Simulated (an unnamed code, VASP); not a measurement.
# Cross-check of HfTe2 between VASP and the unnamed code

Aim: how closely do two programs agree when they are given the same cell, functional and k mesh? The cell is taken from a series of runs on this material, whose earlier steps may have relaxed, scaled, displaced or heated it; both programs get it as it stands.

Calculated with the unnamed code; plane waves, with VASP 6.6.1 beside it; PBEsol.

## Step 1: Set-up

The cell holds 3 atoms: 1 Hf and 2 Te. Its edges and angles: a = 3.880 Å, b = 3.997 Å, c = 30.424 Å, α = 90.0°, β = 90.0°, γ = 119.0°. Vacuum lies along c.

Coordinates:

```
Hf Te
1.0
     3.88028    0.00000    0.00000
    -1.94014    3.49484    0.00000
     0.00000    0.00000   30.42400
Hf Te
1 2
Cartesian
  0.0000 0.0000 10.0000
  0.0000 2.3051 11.7441
  1.9401 1.1898 8.2559
```

## Step 2: VASP: zone-centre phonons, PBEsol

Second derivatives magnify differences that forces hide, and they need a tight electronic threshold.

Lines of VASP's logs that name or quote its potential files are left out.

INCAR

```
SYSTEM = HfTe2
PREC = Accurate
ENCUT = 500
EDIFF = 1E-08
NELM = 120
ISMEAR = 1
SIGMA = 0.2
LREAL = .FALSE.
ALGO = Normal
GGA = PS
NBANDS = 17
LASPH = .TRUE.
LORBIT = 11
LWAVE = .FALSE.
LCHARG = .FALSE.
ISIF = 2
IBRION = 8
GGA_COMPAT = .FALSE.
NELMDL = -8
KPAR = 2
```

POSCAR

```
HfTe2
1.0
    3.8802843735      0.0000000000      0.0000000000
   -1.9401421868      3.4948418350      0.0000000000
    0.0000000000      0.0000000000     30.4240000000
Hf Te
1 2
Direct
    0.0000000000      0.0000000000      0.3286878780
    0.3297798212      0.6595596424      0.3860155392
    0.6702201788      0.3404403576      0.2713602168
```

KPOINTS

```
Automatic mesh
0
Gamma
12 12 1
0 0 0
```

Potentials, in the order of the species: Hf_pv and Te (PBE family, release 64).

The run is started by

```sh
$ mpirun -np 2 vasp_std
```

Numbers of over 12 decimals in the logs are rounded to 6 here.

Output:

```text
[banner, memory and clock lines left out]
running    2 mpi-ranks, on    1 nodes
 distrk:  each k-point on    1 cores,    2 groups
 distr:  one band on    1 cores,    1 groups

 POSCAR found type information on POSCAR HfTe
 POSCAR found :  2 types and       3 ions
|                                                                             |
|               ----> ADVICE to this user running VASP <----                  |
|                                                                             |
|     You enforced a specific xc type in the INCAR file but a different       |
|     [... a line on the potential file left out ...]
|     I HOPE YOU KNOW WHAT YOU ARE DOING!                                     |
|                                                                             |

 LDA part: xc-table for (Slater+PW92), standard interpolation
 POSCAR, INCAR and KPOINTS ok, starting setup
 FFT: planning ... GRIDC
 FFT: planning ... GRID_SOFT
 FFT: planning ... GRID
 WAVECAR not read
 entering main loop
       N       E                     dE             d eps       ncg     rms          rms(c)
DAV:   1     0.931573103206E+02    0.93157E+02   -0.84836E+03  1838   0.861E+02
DAV:   2    -0.111384957213E+02   -0.10430E+03   -0.10195E+03  1932   0.147E+02
DAV:   3    -0.206018275625E+02   -0.94633E+01   -0.94276E+01  2130   0.439E+01
DAV:   4    -0.208441147657E+02   -0.24229E+00   -0.24189E+00  2391   0.788E+00
DAV:   5    -0.208470625529E+02   -0.29478E-02   -0.29471E-02  2337   0.904E-01
DAV:   6    -0.208471351981E+02   -0.72645E-04   -0.72641E-04  2404   0.102E-01
DAV:   7    -0.208471365052E+02   -0.13070E-05   -0.13069E-05  2362   0.150E-02
DAV:   8    -0.208471365397E+02   -0.34549E-07   -0.34000E-07  2396   0.191E-03    0.433E+01
DAV:   9    -0.199625814855E+02    0.88456E+00   -0.28724E+00  1634   0.728E+00    0.308E+01
DAV:  10    -0.198976029669E+02    0.64979E-01   -0.15343E+00  1918   0.633E+00    0.943E+00
DAV:  11    -0.198407885327E+02    0.56814E-01   -0.24101E-01  1859   0.246E+00    0.940E-01
DAV:  12    -0.198381155318E+02    0.26730E-02   -0.28627E-02  2121   0.858E-01    0.626E-01
DAV:  13    -0.198378173411E+02    0.29819E-03   -0.41217E-03  1966   0.316E-01    0.250E-01
DAV:  14    -0.198377641696E+02    0.53171E-04   -0.27938E-04  2151   0.847E-02    0.115E-01
[...]
DAV:  23    -0.198384329253E+02   -0.53330E-05   -0.90362E-08  1815   0.835E-04    0.350E-04
DAV:  24    -0.198384389893E+02   -0.60640E-05   -0.24554E-07  1691   0.100E-03    0.522E-04
DAV:  25    -0.198384410148E+02   -0.20255E-05   -0.34681E-08  1773   0.462E-04    0.281E-04
DAV:  26    -0.198384418746E+02   -0.85987E-06   -0.99959E-09  1578   0.263E-04    0.306E-04
DAV:  27    -0.198384421005E+02   -0.22589E-06   -0.99089E-10  1574   0.128E-04    0.115E-04
DAV:  28    -0.198384421528E+02   -0.52286E-07    0.49848E-10  1576   0.503E-05    0.324E-05
DAV:  29    -0.198384421779E+02   -0.25054E-07    0.60928E-10  1310   0.302E-05    0.200E-05
DAV:  30    -0.198384421834E+02   -0.55422E-08    0.68620E-10  1235   0.142E-05
   1 F= -.19838442E+02 E0= -.19837807E+02  d E =-.190468E-02
 Linear response reoptimize wavefunctions to high precision
DAV:   1    -0.198384421856E+02   -0.22060E-08    0.70386E-10  1328   0.926E-06
DAV:   2    -0.198384421856E+02   -0.45475E-11    0.69829E-10   923   0.367E-06
 Linear response DOF=           6
 Linear response progress:
  Degree of freedom:   1/  6
       N       E                     dE             d eps       ncg     rms          rms(c)
RMM:   1    -0.215293390592E+00   -0.21529E+00    0.47899E+00  1592   0.132E+01
RMM:   2    -0.224655350720E+00   -0.93620E-02   -0.39672E-02  2252   0.126E+00    0.435E-01
RMM:   3    -0.224249054003E+00    0.40630E-03   -0.22496E-03  3116   0.232E-01    0.127E-01
RMM:   4    -0.223944503905E+00    0.30455E-03   -0.19982E-04  3176   0.692E-02    0.111E-01
RMM:   5    -0.223600850871E+00    0.34365E-03   -0.46487E-05  2946   0.426E-02    0.963E-03
RMM:   6    -0.223568117816E+00    0.32733E-04   -0.54871E-06  3405   0.128E-02    0.291E-03
RMM:   7    -0.223575766297E+00   -0.76485E-05   -0.10935E-06  3107   0.426E-03    0.441E-03
RMM:   8    -0.223575353676E+00    0.41262E-06    0.87159E-07  3383   0.146E-03    0.217E-03
RMM:   9    -0.223574589092E+00    0.76458E-06    0.30672E-07  3380   0.604E-04    0.637E-04
RMM:  10    -0.223574459395E+00    0.12970E-06    0.44291E-07  3482   0.251E-04    0.343E-04
RMM:  11    -0.223574441303E+00    0.18093E-07    0.37318E-07  3570   0.122E-04    0.145E-04
RMM:  12    -0.223574396052E+00    0.45251E-07    0.37932E-07  3535   0.692E-05    0.602E-05
RMM:  13    -0.223574353658E+00    0.42394E-07    0.17991E-07  3297   0.446E-05    0.129E-05
RMM:  14    -0.223574341325E+00    0.12333E-07    0.11827E-07  3419   0.284E-05    0.103E-05
RMM:  15    -0.223574329290E+00    0.12035E-07    0.57718E-08  3240   0.204E-05    0.105E-05
RMM:  16    -0.223574325443E+00    0.38478E-08    0.37359E-08  2525   0.161E-05    0.280E-06
 first order change of Fermi-energy   0.17797E-02
 force on displaced ion       1 direction 1 :  -3.285   0.000   0.000
 Linear response progress:
  Degree of freedom:   2/  6
       N       E                     dE             d eps       ncg     rms          rms(c)
RMM:   1    -0.216885952392E+00   -0.21689E+00    0.47606E+00  1576   0.132E+01
[...]
RMM:   6    -0.266388625365E+00    0.45490E-04   -0.20186E-05  3397   0.211E-02    0.984E-03
RMM:   7    -0.266401184009E+00   -0.12559E-04   -0.95078E-06  3190   0.806E-03    0.647E-03
RMM:   8    -0.266418926291E+00   -0.17742E-04    0.80416E-06  3301   0.619E-03    0.202E-03
RMM:   9    -0.266416925452E+00    0.20008E-05    0.78845E-06  3132   0.284E-03    0.108E-03
RMM:  10    -0.266416215714E+00    0.70974E-06    0.82954E-06  3131   0.195E-03    0.862E-04
RMM:  11    -0.266416436009E+00   -0.22030E-06    0.68718E-06  3424   0.100E-03    0.520E-04
RMM:  12    -0.266416035226E+00    0.40078E-06    0.56240E-06  3045   0.649E-04    0.211E-04
RMM:  13    -0.266415523386E+00    0.51184E-06    0.39047E-06  3064   0.494E-04    0.157E-04
RMM:  14    -0.266415516270E+00    0.71159E-08    0.25162E-06  3073   0.303E-04    0.977E-05
RMM:  15    -0.266415514688E+00    0.15823E-08    0.17404E-06  3179   0.180E-04    0.618E-05
RMM:  16    -0.266415506014E+00    0.86737E-08    0.10069E-06  3120   0.134E-04    0.194E-05
RMM:  17    -0.266415497291E+00    0.87238E-08    0.60514E-07  3168   0.822E-05    0.367E-05
RMM:  18    -0.266415479225E+00    0.18065E-07    0.37493E-07  3213   0.524E-05    0.277E-05
RMM:  19    -0.266415468061E+00    0.11164E-07    0.23942E-07  3040   0.425E-05    0.147E-05
RMM:  20    -0.266415455674E+00    0.12387E-07    0.15473E-07  3131   0.294E-05    0.565E-06
RMM:  21    -0.266415452865E+00    0.28089E-08    0.92785E-08  3266   0.170E-05    0.289E-06
 first order change of Fermi-energy  -0.69316E-03
 force on displaced ion       1 direction 3 :  -0.000   0.573 -11.985
 Linear response progress:
  Degree of freedom:   4/  6
       N       E                     dE             d eps       ncg     rms          rms(c)
RMM:   1    -0.429480388323E-01   -0.42948E-01    0.47308E-02  6156   0.102E+00
RMM:   2    -0.436876894387E-01   -0.73965E-03   -0.22919E-03  4785   0.247E-01    0.278E-01
RMM:   3    -0.437897258646E-01   -0.10204E-03   -0.27783E-04  4426   0.903E-02    0.174E-01
RMM:   4    -0.439833292184E-01   -0.19360E-03   -0.90619E-05  4417   0.522E-02    0.120E-02
RMM:   5    -0.439701052498E-01    0.13224E-04   -0.57205E-06  4650   0.137E-02    0.695E-03
RMM:   6    -0.439572030660E-01    0.12902E-04   -0.91639E-07  4636   0.540E-03    0.305E-03
RMM:   7    -0.439564437056E-01    0.75936E-06   -0.85690E-08  4968   0.156E-03    0.212E-03
RMM:   8    -0.439550387554E-01    0.14050E-05   -0.27709E-08  4717   0.570E-04    0.561E-04
RMM:   9    -0.439554308631E-01   -0.39211E-06   -0.19265E-08  4892   0.198E-04    0.312E-04
RMM:  10    -0.439554639716E-01   -0.33108E-07    0.18623E-08  4869   0.793E-05    0.697E-05
RMM:  11    -0.439554443465E-01    0.19625E-07    0.16539E-08  5049   0.260E-05    0.267E-05
RMM:  12    -0.439554171712E-01    0.27175E-07   -0.20486E-09  4621   0.132E-05    0.323E-06
RMM:  13    -0.439554158761E-01    0.12951E-08    0.35451E-09  4955   0.745E-06    0.119E-06
 first order change of Fermi-energy  -0.94657E-03
 force on displaced ion       2 direction 1 :  -3.238   0.002  -0.000
 Linear response progress:
  Degree of freedom:   5/  6
       N       E                     dE             d eps       ncg     rms          rms(c)
RMM:   1    -0.438140655652E-01   -0.43814E-01    0.50521E-02  3580   0.103E+00
RMM:   2    -0.445586559113E-01   -0.74459E-03   -0.24378E-03  2760   0.252E-01    0.289E-01
RMM:   3    -0.446578347213E-01   -0.99179E-04   -0.29472E-04  2548   0.939E-02    0.180E-01
RMM:   4    -0.448617391941E-01   -0.20390E-03   -0.97841E-05  2553   0.544E-02    0.131E-02
RMM:   5    -0.448490596797E-01    0.12680E-04   -0.61063E-06  2737   0.141E-02    0.713E-03
RMM:   6    -0.448355600636E-01    0.13500E-04   -0.99982E-07  2682   0.557E-03    0.309E-03
RMM:   7    -0.448343279947E-01    0.12321E-05   -0.89483E-08  2876   0.152E-03    0.225E-03
RMM:   8    -0.448333436405E-01    0.98435E-06    0.86871E-09  2820   0.591E-04    0.718E-04
RMM:   9    -0.448333863172E-01   -0.42677E-07   -0.96278E-09  2850   0.193E-04    0.192E-04
RMM:  10    -0.448335448884E-01   -0.15857E-06    0.10316E-08  2763   0.923E-05    0.510E-05
RMM:  11    -0.448335108185E-01    0.34070E-07    0.17942E-08  2767   0.331E-05    0.307E-05
RMM:  12    -0.448334880109E-01    0.22808E-07    0.14342E-08  2683   0.170E-05    0.553E-06
RMM:  13    -0.448334768502E-01    0.11161E-07    0.64821E-09  2554   0.180E-05    0.599E-06
RMM:  14    -0.448334872882E-01   -0.10438E-07    0.76700E-09  2572   0.782E-06    0.524E-06
RMM:  15    -0.448334860558E-01    0.12324E-08    0.17745E-08  2647   0.151E-05    0.337E-06
 first order change of Fermi-energy   0.51449E-01
 force on displaced ion       2 direction 2 :   0.000  -3.344   0.264
 Linear response progress:
  Degree of freedom:   6/  6
       N       E                     dE             d eps       ncg     rms          rms(c)
RMM:   1    -0.770821833265E-01   -0.77082E-01    0.65667E-02  3595   0.106E+00
RMM:   2    -0.771333108420E-01   -0.51128E-04   -0.23974E-03  2799   0.251E-01    0.415E-01
RMM:   3    -0.770407786864E-01    0.92532E-04   -0.40784E-04  2552   0.100E-01    0.236E-01
RMM:   4    -0.770660166838E-01   -0.25238E-04   -0.76299E-05  2601   0.440E-02    0.571E-02
RMM:   5    -0.770682352234E-01   -0.22185E-05   -0.13571E-05  2573   0.191E-02    0.126E-02
RMM:   6    -0.770550593077E-01    0.13176E-04   -0.13272E-06  2613   0.672E-03    0.722E-03
RMM:   7    -0.770484859800E-01    0.65733E-05   -0.27198E-07  2731   0.312E-03    0.290E-03
RMM:   8    -0.770541675789E-01   -0.56816E-05   -0.18449E-07  2635   0.163E-03    0.251E-03
RMM:   9    -0.770550313933E-01   -0.86381E-06   -0.28769E-08  2752   0.589E-04    0.781E-04
RMM:  10    -0.770542776188E-01    0.75377E-06    0.22221E-09  2671   0.373E-04    0.566E-04
RMM:  11    -0.770551802849E-01   -0.90267E-06   -0.13655E-08  2734   0.306E-04    0.219E-04
RMM:  12    -0.770553653115E-01   -0.18503E-06   -0.68346E-09  2654   0.895E-05    0.181E-04
RMM:  13    -0.770560565600E-01   -0.69125E-06   -0.15804E-08  2822   0.233E-04    0.216E-04
RMM:  14    -0.770560958654E-01   -0.39305E-07    0.37993E-09  2831   0.631E-05    0.138E-04
RMM:  15    -0.770561338604E-01   -0.37995E-07   -0.29170E-08  2865   0.767E-05    0.170E-05
RMM:  16    -0.770561537988E-01   -0.19938E-07   -0.27838E-08  2817   0.216E-05    0.340E-05
RMM:  17    -0.770561510019E-01    0.27969E-08   -0.26299E-08  2735   0.361E-05    0.927E-06
 first order change of Fermi-energy   0.25143E-01
 force on displaced ion       2 direction 3 :  -0.000   0.274  -7.505
 Linear response finished
```

OUTCAR, selected parts (step 2):

```text
ion  position               nearest neighbor table
   1  0.000  0.000  0.329-   3 2.87   2 2.87   3 2.87   2 2.87   3 2.89   2 2.89
   2  0.330  0.660  0.386-   1 2.87   1 2.87   1 2.89
   3  0.670  0.340  0.271-   1 2.87   1 2.87   1 2.89

  LATTYP: Found a base centered orthorhombic cell.
 ALAT       =     3.8802843735
 B/A-ratio  =     1.8013328399
 C/A-ratio  =     7.8406624545

 Subroutine GETGRP returns: Found  4 space group operations
 (whereof  2 operations were pure point group operations)

The static configuration has the point symmetry C_1h.
 The point group associated with its full space group is C_2h.

 Found     43 irreducible k-points:

   k-points           NKPTS =     43   k-points in BZ     NKDIM =     43   number of bands    NBANDS=     17

   dimension x,y,z NGX =    28 NGY =   30 NGZ =  224
   dimension x,y,z NGXF=    56 NGYF=   60 NGZF=  448

   ENCUT  =  500.0 eV  36.75 Ry    6.06 a.u.   7.07  7.29 55.47*2*pi/ulx,y,z

   NELECT =      22.0000    total number of electrons

 k-points in reciprocal lattice and weights: Automatic mesh
   0.00000000  0.00000000  0.00000000       0.007
   0.08333333  0.00000000  0.00000000       0.028
   0.16666667 -0.00000000  0.00000000       0.028
   0.25000000 -0.00000000  0.00000000       0.028
   0.33333333  0.00000000  0.00000000       0.028
   0.41666667 -0.00000000  0.00000000       0.028
   0.50000000 -0.00000000  0.00000000       0.014
   0.00000000  0.08333333  0.00000000       0.014
   0.08333333  0.08333333  0.00000000       0.028
[...]
0.16666667  0.41666667  0.00000000       0.014
   0.00000000  0.50000000  0.00000000       0.007

 average (electrostatic) potential at core
       1 -45.6403       2 -96.3202       3 -96.3202

  Total       -0.2597901     -1.4757276     -0.0565490      0.0000000      0.0018681     -0.0000000
  in kB       -1.0088482     -5.7307226     -0.2195978      0.0000000      0.0072545     -0.0000000
  external PRESSURE =      -2.3197229 kB  Pullay stress =       0.0000000 kB

  energy-cutoff  :      500.00
  volume of cell :      412.58
      direct lattice vectors                 reciprocal lattice vectors
     3.880284373  0.000000000  0.000000000     0.257713070  0.143067991  0.000000000
    -1.940142187  3.494841835  0.000000000     0.000000000  0.286135982  0.000000000
     0.000000000  0.000000000 30.424000000     0.000000000  0.000000000  0.032868788

 POSITION                                       TOTAL-FORCE (eV/Angst)
 -----------------------------------------------------------------------------------
      0.00000      0.00000     10.00000        -0.000000      0.000000      0.000000
     -0.00000      2.30506     11.74414        -0.000000      0.000474     -0.014164
      1.94014      1.18979      8.25586         0.000000     -0.000474      0.014164
 -----------------------------------------------------------------------------------
    total drift:                                0.000000     -0.000000      0.000002

 Eigenvectors and eigenvalues of the dynamical matrix
 ----------------------------------------------------

   1 f  =    5.289469 THz    33.234716 2PiTHz  176.437706 cm-1    21.875478 meV
             X         Y         Z           dx          dy          dz
      0.000000  0.000000 10.000000    -0.000000    0.052804   -0.765297
     -0.000000  2.305057 11.744137     0.000000   -0.030883    0.452562
      1.940142  1.189785  8.255863     0.000000   -0.030883    0.452562

   2 f  =    4.159730 THz    26.136355 2PiTHz  138.753661 cm-1    17.203254 meV
             X         Y         Z           dx          dy          dz
      0.000000  0.000000 10.000000    -0.000000    0.000000    0.000000
     -0.000000  2.305057 11.744137     0.000000   -0.042814    0.705809
      1.940142  1.189785  8.255863    -0.000000    0.042814   -0.705809

   3 f  =    3.045328 THz    19.134357 2PiTHz  101.581193 cm-1    12.594457 meV
             X         Y         Z           dx          dy          dz
      0.000000  0.000000 10.000000     0.000000   -0.000000    0.000000
     -0.000000  2.305057 11.744137     0.707107   -0.000000   -0.000000
      1.940142  1.189785  8.255863    -0.707107    0.000000    0.000000

   4 f  =    3.032105 THz    19.051275 2PiTHz  101.140123 cm-1    12.539771 meV
             X         Y         Z           dx          dy          dz
      0.000000  0.000000 10.000000     0.000000    0.000000    0.000000
     -0.000000  2.305057 11.744137     0.000000    0.705809    0.042814
      1.940142  1.189785  8.255863    -0.000000   -0.705809   -0.042814

   5 f  =    2.934599 THz    18.438629 2PiTHz   97.887682 cm-1    12.136520 meV
             X         Y         Z           dx          dy          dz
      0.000000  0.000000 10.000000    -0.000000    0.764968    0.052505
     -0.000000  2.305057 11.744137     0.000000   -0.452840   -0.031136
      1.940142  1.189785  8.255863     0.000000   -0.452840   -0.031136

   6 f  =    2.761837 THz    17.353133 2PiTHz   92.124961 cm-1    11.422034 meV
             X         Y         Z           dx          dy          dz
      0.000000  0.000000 10.000000     0.767859    0.000000    0.000000
     -0.000000  2.305057 11.744137    -0.452986   -0.000000   -0.000000
      1.940142  1.189785  8.255863    -0.452986   -0.000000   -0.000000

   7 f/i=    0.000232 THz     0.001455 2PiTHz    0.007725 cm-1     0.000958 meV
             X         Y         Z           dx          dy          dz
      0.000000  0.000000 10.000000    -0.000000   -0.038941    0.640327
     -0.000000  2.305057 11.744137    -0.000000   -0.032996    0.541427
      1.940142  1.189785  8.255863    -0.000000   -0.032996    0.541427

   8 f/i=    0.002474 THz     0.015547 2PiTHz    0.082535 cm-1     0.010233 meV
             X         Y         Z           dx          dy          dz
      0.000000  0.000000 10.000000    -0.000000   -0.640718   -0.039301
     -0.000000  2.305057 11.744137    -0.000000   -0.541196   -0.032783
      1.940142  1.189785  8.255863    -0.000000   -0.541196   -0.032783

   9 f/i=    0.003281 THz     0.020613 2PiTHz    0.109430 cm-1     0.013568 meV
             X         Y         Z           dx          dy          dz
      0.000000  0.000000 10.000000     0.640619   -0.000000    0.000000
     -0.000000  2.305057 11.744137     0.542958   -0.000000    0.000000
      1.940142  1.189785  8.255863     0.542958   -0.000000    0.000000

 ELASTIC MODULI CONTR FROM IONIC RELAXATION (kBar)
 Direction    XX          YY          ZZ          XY          YZ          ZX
 --------------------------------------------------------------------------------
 XX         -76.8375    -48.5656   -114.5478      0.0000     46.0682     -0.0000
 YY         -48.5656    -72.8271   -114.7178      0.0000    -33.2914      0.0000
 ZZ        -114.5478   -114.7178   -213.2698      0.0000      5.9927     -0.0000
 XY           0.0000      0.0000      0.0000    -19.2398      0.0000     44.0879
 YZ          46.0682    -33.2914      5.9927      0.0000   -120.0678      0.0000
 ZX          -0.0000      0.0000     -0.0000     44.0879      0.0000   -101.0276
 --------------------------------------------------------------------------------
```

Harder data sets than Hf_pv exist (the GW ones), and pressures, volumes and forces can shift noticeably with them.

(Part 1 of 2 ends here.)

[Lines on the potential files, build, host, timing and source positions are cut from VASP's logs without a mark.]

[Logs are printed without paths, hosts, clocks, repeated set-up lines and the standing remarks that a program may print on its own settings, such as how far it seeks lower states.]

[Hosts, paths, dates, database ids (printed as entryN), source tags and the programs' standing remarks are cut or masked in the printed files.]

[VASP runs that did not converge can be left out without a line of their own.]
